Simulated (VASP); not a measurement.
A cell of Ba (bcc) near equilibrium:

```xyz
1
Lattice="-2.5132 2.5132 2.5132 2.5132 -2.5132 2.5132 2.5132 2.5132 -2.5132" Properties=species:S:1:pos:R:3 pbc="T T T"
Ba     2.5132     2.5132    -2.5132
```

Method: PBE GGA, VASP's PBE PAW potentials (set 64) (plane waves; VASP).

```
run               ΔE (meV/atom)   σxx   σyy   σzz  largest shear component, with its sign (GPa)  largest force (eV/Å)
----------------  -------------  ----  ----  ----  --------------------------------------------  --------------------
as it is                    0.0  0.03  0.03  0.03                                          0.00                 0.000
after one change            3.7  0.34  0.44  0.44                                          0.00                 0.000
```
Stress is in GPa, positive when the cell is compressed.

Question: What was changed between the two runs?
A) biaxial strain of -2.0 % in the yz plane
B) biaxial strain of +0.5 % in the xz plane
C) isotropic strain of -3.0 %
D) uniaxial strain of +3.0 % along y

Answer: A, biaxial strain of -2.0 % in the yz plane

The compound is Ba in the bcc structure.
